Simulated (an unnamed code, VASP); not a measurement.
**SnTe (honeycomb SnTe bilayer, like faces together): VASP beside the unnamed code**

Wanted: the spread between two codes on one cell, functional and k mesh. Of the first pair: The structure shown is the start of the unnamed-code relaxation below; VASP solves that cell, so the two are compared at the walk's first step.

Calculated with the unnamed code; plane waves, with VASP 6.6.1 beside it; PBE with D3(BJ).

**1. The structure**

The cell holds 4 atoms: 2 Te and 2 Sn. Its edges and angles: a = 4.180 Å, b = 4.180 Å, c = 43.780 Å, α = 90.0°, β = 90.0°, γ = 120.0°. Vacuum lies along c.

**2. The unnamed code: relaxation, PBE with D3(BJ)**

The unnamed code runs on its default PAW (the set named soft_2) files.

The two programs are compared at the cell with which this relaxation starts, whose forces are those of its first step.

File input.yaml:

```yaml
crystal:
  lattice:
    - [4.18, 0.0, 0.0]
    - [-2.09, 3.6199861878, 0.0]
    - [0.0, 0.0, 43.7800000009]
  atoms:
    - { symbol: Te, position: [0.6666666667, 0.3333333333, 0.4271356784] }
    - { symbol: Sn, position: [0.3333333333, 0.6666666667, 0.4657377798] }
    - { symbol: Te, position: [0.0, 0.0, 0.5728643216] }
    - { symbol: Sn, position: [0.6666666667, 0.3333333333, 0.5342622202] }
  periodic: [true, true, false]
kpoints:
  mp_grid: { grid: [12, 12, 1] }
hamiltonian:
  xc: pbe
  dispersion: d3bj
scf:
  occupations: { method: fermi_dirac, width: 0.05 }
  convergence: { dr2_threshold: 1.0e-09 }
relax:
  f_tol: 0.004
  max_steps: 90
  cell: {}
output:
  write_potential: true
  write_density: true
  volumetric_format: npy
```

Run with:

```sh
$ dft run input.yaml --threads 4 --pin off --max-ram 6144MiB --backend cpu --events-out ev --progress --plain --runs-dir out
```

Numbers of over 12 decimals in the logs are rounded to 6 here.

Log:

```text
Warning: relax.cell: scf.convergence.dr2_threshold = 1e-9 eV is looser than the 1.49084398179e-10 eV advised for a relaxation that steers and ends on the stress (1e-10 eV for each atom of the cell: 4, times the square of relax.cell.stress_2d_tol = 0.05 N/m over 16.4 Å (the atoms' height at the walk's start and 5 Å past either face), 3.053e-2 GPa, over a crystal's default 0.05). What an SCF threshold leaves in a stress goes as its square root, and in the free energy as the threshold itself, and one threshold admits the most on a small cell: [figures from the program's tests cut] Set scf.convergence.dr2_threshold to 1.49084398179e-10 eV or tighter. [rest of the remark cut]
Engine: dft, x86_64-unknown-linux-gnu
Pseudopotentials: kind: paw
Pseudopotential: Te, paw, valence charge 16, recommended cutoff 420 eV (normal), Te.paw
Pseudopotential: Sn, paw, valence charge 14, recommended cutoff 420 eV (normal), Sn.paw
Functional definition: PBE
  parameter kappa = 0.804
  parameter beta = 0.066725
  exchange = pbe_x(kappa = kappa, mu = beta*pi^2/3)
  correlation = pbe_c(beta = beta)
Crystal: 4 atoms, lattice volume = 662.459 Å³
Basis set: ecut = 420 eV, 12753 PW (Γ), exchange–correlation on 60×60×600 points (8 copies of the dense FFT grid, shifted against one another)
Bands: 36, of which v1, the nominal top of the filled ones, is band 30 counted from 1 (29 counted from 0)
Symmetry: 6 space group operations
Space group: P3m1 (ITA 156), of the structure as read, at distance tolerance 8.7e-5 Å
k-points: 19 of 144 (time reversal used)
Non-local potential: Te, projectors of the file, l = 0: 2, l = 1: 2, l = 2: 2, l = 3: 2
Non-local potential: Sn, projectors of the file, l = 0: 2, l = 1: 2, l = 2: 2, l = 3: 2
PAW form: soft (Blöchl's): semilocal exchange-correlation on the pseudo side does not see the compensation charge
PAW one-centre angular grid: Te, 590 points (default); XC on 64 Gauss nodes
PAW one-centre angular grid: Sn, 590 points (default); XC on 64 Gauss nodes
Initial density: superposition of atomic densities (neutral atoms: chi_scale 0, normalization atom), corrected by the library's trained network
Initial wavefunctions: pseudopotential atomic-orbital guess
Functional: x = pbe(κ = 0.804, μ = 0.219515), c = pbe(β = 0.066725)
SCF iter   1: F=—  HF=-26010.277562 eV  |F-HF|=—  |Δ(HF+E_count)|=         —  Δρ=6.39e-4  dr2=1.61e-2  ethr=1.77e-3  ⟨swp⟩=14.2  Hψ=4182  notcnv=0
preconditioner: auto → Resta (q_TF=auto, 1.828 Å⁻¹)  ε∞=1.7  [insulator: Δε(μ)=0.750 eV  Ē_g=7.485 eV  σ=0.050 eV  W_gap=1.00  n_scr=78 (ndim 8)  ℏωp=6.5 eV  f_vac=0.759  D(μ)=0.00/eV (n_scr^D=0)  ε∞_Penn≈1.7  vacuum switching on, ρ_ref=4.1e-3 e/Å³]
SCF iter   2: F=—  HF=-26010.280121 eV  |F-HF|=—  |Δ(HF+E_count)|=   2.56e-3  Δρ=8.26e-4  dr2=8.46e-2  ethr=2.68e-5  ⟨swp⟩=4.6  Hψ=2030  notcnv=0  defer=9
SCF iter   3: F=—  HF=-26010.274447 eV  |F-HF|=—  |Δ(HF+E_count)|=   5.67e-3  Δρ=3.70e-4  dr2=9.19e-3  ethr=2.68e-5  ⟨swp⟩=3.4  Hψ=1007  notcnv=0  defer=10
SCF iter   4: F=—  HF=-26010.274253 eV  |F-HF|=—  |Δ(HF+E_count)|=   1.94e-4  Δρ=2.20e-4  dr2=9.01e-4  ethr=1.53e-5  ⟨swp⟩=1.8  Hψ=759  notcnv=0  defer=10
SCF iter   5: F=—  HF=-26010.274776 eV  |F-HF|=—  |Δ(HF+E_count)|=   5.24e-4  Δρ=1.00e-4  dr2=8.51e-5  ethr=1.50e-6  ⟨swp⟩=3.6  Hψ=1094  notcnv=0  defer=10
SCF iter   6: F=—  HF=-26010.274956 eV  |F-HF|=—  |Δ(HF+E_count)|=   1.80e-4  Δρ=4.01e-5  dr2=1.15e-5  ethr=1.42e-7  ⟨swp⟩=2.9  Hψ=1049  notcnv=0  defer=10
SCF iter   7: F=—  HF=-26010.274968 eV  |F-HF|=—  |Δ(HF+E_count)|=   1.24e-5  Δρ=1.14e-5  dr2=1.30e-6  ethr=1.92e-8  ⟨swp⟩=3.2  Hψ=1456  notcnv=0  defer=10
SCF iter   8: F=—  HF=-26010.274826 eV  |F-HF|=—  |Δ(HF+E_count)|=   1.42e-4  Δρ=3.34e-6  dr2=9.05e-8  ethr=2.16e-9  ⟨swp⟩=3.0  Hψ=1479  notcnv=0  defer=10
SCF iter   9: F=—  HF=-26010.274827 eV  |F-HF|=—  |Δ(HF+E_count)|=   1.77e-7  Δρ=1.18e-6  dr2=2.13e-8  ethr=1.51e-10  ⟨swp⟩=2.9  Hψ=1361  notcnv=0  defer=10
SCF iter  10: F=—  HF=-26010.274827 eV  |F-HF|=—  |Δ(HF+E_count)|=   1.99e-9  Δρ=3.24e-7  dr2=1.33e-9  ethr=3.55e-11  ⟨swp⟩=2.7  Hψ=1201  notcnv=0  defer=10
[...]
SCF 1 converged in 11 iterations: F = -26010.274827 eV  dr2 = 1.04e-10
[...]
SCF iter   6: F=—  HF=-26010.284527 eV  |F-HF|=—  |Δ(HF+E_count)|=   3.07e-9  Δρ=1.14e-6  dr2=2.44e-8  ethr=3.88e-10  ⟨swp⟩=2.1  Hψ=1044  notcnv=0
SCF iter   7: F=-26010.284527 eV  HF=-26010.284527 eV  |F-HF|=1.00e-9  |Δ(HF+E_count)|=   3.53e-9  Δρ=2.28e-7  dr2=4.24e-10  ethr=1.67e-12  ⟨swp⟩=10.2  Hψ=5422  notcnv=0
SCF 7 converged in 7 iterations: F = -26010.284527 eV  dr2 = 4.24e-10
relax step   7: F+E_penalty+E_count = -26010.28452675 eV  Δ(F+E_penalty+E_count) = -3.046e-5 eV  max|allowed force component| = 8.036e-4 eV/Å  Δτ_max = 0.0032 Å  P = -0.002 N/m  Ω = 677.681 Å³  energy of the carried Pulay correction = -4.985e-4 eV  fix = [c, alpha, beta]  reactions: c -0.000 N/m  (7 SCF iters, accepted)
Initial wavefunctions: pseudopotential atomic-orbital guess (no wavefunctions were taken with the density)
iter 1 solved again at ethr=8.80e-7 eV; its pass at ethr=3.10e-3 eV (dr2=5.28e-4 eV) is discarded
SCF iter   1: F=—  HF=-26010.282112 eV  |F-HF|=—  |Δ(HF+E_count)|=         —  Δρ=7.40e-5  dr2=9.01e-7  ethr=8.80e-7  ⟨swp⟩=5.8  Hψ=6741  notcnv=0
eigensolver tolerance schedule: the retry pair's looser diagonalisation over-reported the residual by 584.79 of it (diagonalisation noise at 0.20 of the residual, at the tolerance the schedule requests for it); recorded, not acted on — ethr = c·dr2/N_el stays at c = 1.0e-1
SCF iter   2: F=—  HF=-26010.283938 eV  |F-HF|=—  |Δ(HF+E_count)|=   1.83e-3  Δρ=3.70e-5  dr2=2.45e-7  ethr=1.50e-9  ⟨swp⟩=3.6  Hψ=1471  notcnv=0
SCF iter   3: F=—  HF=-26010.284962 eV  |F-HF|=—  |Δ(HF+E_count)|=   1.02e-3  Δρ=6.09e-6  dr2=7.20e-7  ethr=4.08e-10  ⟨swp⟩=3.3  Hψ=1017  notcnv=0  recentre
SCF iter   4: F=—  HF=-26010.284989 eV  |F-HF|=—  |Δ(HF+E_count)|=   2.64e-5  Δρ=4.05e-6  dr2=2.32e-7  ethr=4.08e-10  ⟨swp⟩=2.7  Hψ=822  notcnv=0
SCF iter   5: F=—  HF=-26010.285017 eV  |F-HF|=—  |Δ(HF+E_count)|=   2.83e-5  Δρ=1.72e-6  dr2=5.39e-8  ethr=3.87e-10  ⟨swp⟩=2.2  Hψ=812  notcnv=0
SCF iter   6: F=—  HF=-26010.285027 eV  |F-HF|=—  |Δ(HF+E_count)|=   9.55e-6  Δρ=4.34e-7  dr2=1.86e-9  ethr=8.99e-11  ⟨swp⟩=2.3  Hψ=821  notcnv=0
SCF iter   7: F=-26010.285028 eV  HF=-26010.285027 eV  |F-HF|=8.41e-8  |Δ(HF+E_count)|=   8.35e-7  Δρ=9.98e-8  dr2=7.27e-11  ethr=1.67e-12  ⟨swp⟩=15.4  Hψ=4977  notcnv=0
SCF 8 converged in 7 iterations: F = -26010.285028 eV  dr2 = 7.27e-11
relax step   8: F+E_penalty+E_count = -26010.28502754 eV  Δ(F+E_penalty+E_count) = -5.008e-4 eV  max|allowed force component| = 7.079e-4 eV/Å  Δτ_max = 0.0000 Å  P = -0.002 N/m  Ω = 677.681 Å³  fix = [c, alpha, beta]  reactions: c -0.000 N/m  stress off target by 1.95e-3 N/m on what of the cell is left free  SCF on the basis re-selected at this cell (its energy is not comparable with the rows above)  (7 SCF iters)
basis re-selected at this cell: Δ(F+E_penalty+E_count) = -5.008e-4 eV, ΔP = -0.000 N/m vs the last step (what re-selecting the basis moved, of the pressure what is left beyond the Pulay correction that the steps carried, after the strain that the cell walked since its last selection, with what the two solves' SCF thresholds leave and, on support functions, any second-order correction that the steps lacked; it is no m [...]
WARN: The output density's exchange-correlation potential varies sharply where the density is thin. Do not read a vacuum level from v_tot or v_xc, or from such a field of the output density. On a cell that repeats whose density bears no net charge and no dipole along the vacuum's axis use v_es (v_loc + v_h of the components); under efield.dipole_correction with no amplitude use v_es + v_field, which holds any externa [...]
SCF converged after 7 iterations
Free energy (F): -26010.285028 eV
Harris-Foulkes:  -26010.285027 eV  (|F-HF|=8.41e-8)
Internal energy: -26010.284927 eV  (E = F + TS)
E sigma→0 (E₀):  -26010.284977 eV
Entropy (-TS):   -0.000101 eV (-0.025 meV/atom)
Fermi energy:    -4.366029 eV
--- Per-component energies (eV) ---
  E_band       = -1542.978464
  E_kinetic    = 730.430691
  E_local      = -174354.430294  (includes V_loc(G=0)·N_el)
  E_nonlocal   = -685.618814
  E_hartree    = 87314.874414
  E_xc         = -1012.725455
  E_vxc        = -398.361385  (∫ρ·V_xc dr)
  E_paw        = -17593.705233  (= ΣΔE_a)
  E_vpaw       = -1464.747143  (= ΣTr[D̂ρ^β])
  E_aug_tail   = -0.000396  (compensation charges beyond the density's cutoff)
  E_ewald      = 79592.001923
  E_disp       = -1.111765  (pairwise vdW)
  E_smearing   = -0.000101  (= −TS)
  E_closure    = -0.000000  (closes the sum)
  Σ components = -26010.285028   (vs F -26010.285028, Δ=0.00e0)
--- Forces (eV/Å), atoms counted from 1 ---
  atom   1  Te    -0.00000000    -0.00000000     0.00024981
  atom   2  Sn    -0.00000000    -0.00000000    -0.00064563
  atom   3  Te    -0.00000000     0.00000000     0.00070785
  atom   4  Sn     0.00000000    -0.00000000    -0.00031221
  max |Σ_I F_I| component: 1.80e-7 eV/Å
--- 2D stress c σ (N/m, compression-positive) ---
       -0.001947      -0.000000      -0.000000
       -0.000000      -0.001947      -0.000000
       -0.000000      -0.000000      -0.000000
  P = ½ c Tr σ = -0.0019 N/m
--- Band table (eV; the first three rows and the last of 19) ---
  k-point 0: bands = [... 26 lower, -5.7313, -5.5956, -5.5956, -5.0155, -3.7602, -2.3071, -2.3071, -1.9175, ... 2 higher]
  k-point 1: bands = [... 26 lower, -6.1245, -5.8437, -5.6993, -4.7615, -3.3571, -2.5693, -2.2532, -1.8878, ... 2 higher]
  k-point 2: bands = [... 26 lower, -6.2038, -6.1146, -5.9503, -4.8286, -3.3071, -2.8160, -2.1689, -1.7165, ... 2 higher]
  k-point 18: bands = [... 26 lower, -7.5999, -7.2107, -6.7172, -6.2960, -3.8698, -3.3447, -2.2562, -1.2811, ... 2 higher]
  the weakly bound empty levels are not read free of the cell's end (no_gap_told)
--- Relaxed structure (7 steps of the walk, 6 accepted, 1 SCFs on fresh bases) ---
  F+E_penalty+E_count = -26010.28502754 eV   max|allowed force component| = 7.079e-4 eV/Å   (the final SCF, on the basis selected at the relaxed cell)
  cell:  # Å, volume = 677.6806 Å³
    - [4.227750, 3.534233077919894e-18, 0]
    - [-2.113875, 3.661339, 0]
    - [0, 0, 43.7800000009]
  atoms:
    - { symbol: Te, position: [0.666667, 0.333333, 0.429090] }
    - { symbol: Sn, position: [0.333333, 0.666667, 0.467182] }
    - { symbol: Te, position: [1.5738940730301354e-17, -9.251858538489117e-17, 0.570790] }
    - { symbol: Sn, position: [0.666667, 0.333333, 0.532938] }
```

It took 38 s on 4 threads of AMD EPYC 9R45 (Zen 5), shared host; peak memory 1.3 GiB.

In the SCF lines HF is the Harris–Foulkes energy and dr2 the Hartree energy of the density residual, in eV; the loop may stop once dr2 is under the threshold and the program's other checks hold. Hψ counts applications of the Hamiltonian.

**3. VASP: single point, PBE with D3(BJ), start cell, pair 1**

The same cell, functional, mesh and smearing now go to VASP, with its own data sets.

Lines of VASP's logs that name or quote its potential files are left out.

File INCAR:

```
SYSTEM = SnTe
PREC = Accurate
ENCUT = 400
EDIFF = 1E-06
NELM = 120
ISMEAR = -1
SIGMA = 0.05
LREAL = .FALSE.
ALGO = Normal
GGA = PE
IVDW = 12
NBANDS = 26
LORBIT = 11
LWAVE = .FALSE.
LCHARG = .FALSE.
ISIF = 2
LDIPOL = .TRUE.
IDIPOL = 3
DIPOL = 0.5 0.5 0.5
LVHAR = .TRUE.
LASPH = .TRUE.
GGA_COMPAT = .FALSE.
EFERMI = MIDGAP
NELMDL = -8
KPAR = 2
```

File POSCAR:

```
SnTe
1.0
    4.1800000000      0.0000000000      0.0000000000
   -2.0900000000      3.6199860000      0.0000000000
    0.0000000000      0.0000000000     43.7800000000
Te Sn
2 2
Direct
    0.6666666667      0.3333333333      0.4271356784
    0.0000000000      1.0000000000      0.5728643216
    0.3333333334      0.6666666666      0.4657377798
    0.6666666667      0.3333333333      0.5342622202
```

File KPOINTS:

```
Automatic mesh
0
Gamma
12 12 1
0 0 0
```

The projector-augmented-wave data sets are Te and Sn_d (PBE family, release 64).

Run with:

```sh
$ mpirun -np 2 vasp_std
```

Log:

```text
[banner, memory and clock lines left out]
running    2 mpi-ranks, on    1 nodes
 distrk:  each k-point on    1 cores,    2 groups
 distr:  one band on    1 cores,    1 groups

 POSCAR found type information on POSCAR TeSn
 POSCAR found :  2 types and       4 ions
 LDA part: xc-table for (Slater+PW92), standard interpolation
 POSCAR, INCAR and KPOINTS ok, starting setup
 FFT: planning ... GRIDC
 FFT: planning ... GRID_SOFT
 FFT: planning ... GRID
 WAVECAR not read
 entering main loop
       N       E                     dE             d eps       ncg     rms          rms(c)
DAV:   1     0.226484739777E+03    0.22648E+03   -0.14788E+04  1348   0.931E+02
DAV:   2     0.724417547629E+01   -0.21924E+03   -0.21682E+03  1282   0.236E+02
DAV:   3    -0.141067280005E+02   -0.21351E+02   -0.21197E+02  1196   0.884E+01
DAV:   4    -0.148840432188E+02   -0.77732E+00   -0.77658E+00  1360   0.200E+01
DAV:   5    -0.149005365463E+02   -0.16493E-01   -0.16491E-01  1364   0.305E+00
DAV:   6    -0.149012427521E+02   -0.70621E-03   -0.70620E-03  1476   0.564E-01
DAV:   7    -0.149012572020E+02   -0.14450E-04   -0.14450E-04  1510   0.749E-02
DAV:   8    -0.149012576428E+02   -0.44086E-06   -0.44071E-06  1252   0.123E-02    0.652E+00
DAV:   9    -0.147797225451E+02    0.12154E+00   -0.31702E-01  1116   0.427E+00    0.425E+00
DAV:  10    -0.147719732477E+02    0.77493E-02   -0.26094E-01  1174   0.277E+00    0.105E+00
DAV:  11    -0.147691502330E+02    0.28230E-02   -0.19073E-02  1096   0.103E+00    0.541E-01
DAV:  12    -0.147687967958E+02    0.35344E-03   -0.55165E-03  1070   0.482E-01    0.251E-01
DAV:  13    -0.147687376317E+02    0.59164E-04   -0.26143E-03  1290   0.252E-01    0.923E-02
DAV:  14    -0.147687523261E+02   -0.14694E-04   -0.30953E-04  1018   0.104E-01    0.459E-02
[...]
DAV:  19    -0.147689260435E+02   -0.48311E-04   -0.35421E-06   908   0.653E-03    0.366E-03
DAV:  20    -0.147689674103E+02   -0.41367E-04   -0.21677E-06   880   0.347E-03    0.176E-03
DAV:  21    -0.147689857251E+02   -0.18315E-04   -0.16162E-06   888   0.277E-03    0.203E-03
DAV:  22    -0.147689965786E+02   -0.10853E-04   -0.21388E-07   848   0.144E-03    0.109E-03
DAV:  23    -0.147690016820E+02   -0.51034E-05   -0.90031E-08   798   0.108E-03    0.413E-04
DAV:  24    -0.147690062685E+02   -0.45865E-05   -0.83980E-08   802   0.704E-04    0.651E-04
DAV:  25    -0.147690082128E+02   -0.19443E-05   -0.21501E-08   672   0.474E-04    0.153E-04
DAV:  26    -0.147690089658E+02   -0.75303E-06   -0.15894E-08   718   0.314E-04
   1 F= -.15895757E+02 E0= -.15895712E+02  d E =-.903620E-04
```

(Part 1 of 2 ends here.)

[Lines on the potential files, build, host, timing and source positions are cut from VASP's logs without a mark.]

[Logs are printed without paths, hosts, clocks, repeated set-up lines and the standing remarks that a program may print on its own settings, such as how far it seeks lower states.]

[Hosts, paths, dates, database ids (printed as entryN), source tags and the programs' standing remarks are cut or masked in the printed files.]

[VASP runs that did not converge can be left out without a line of their own.]
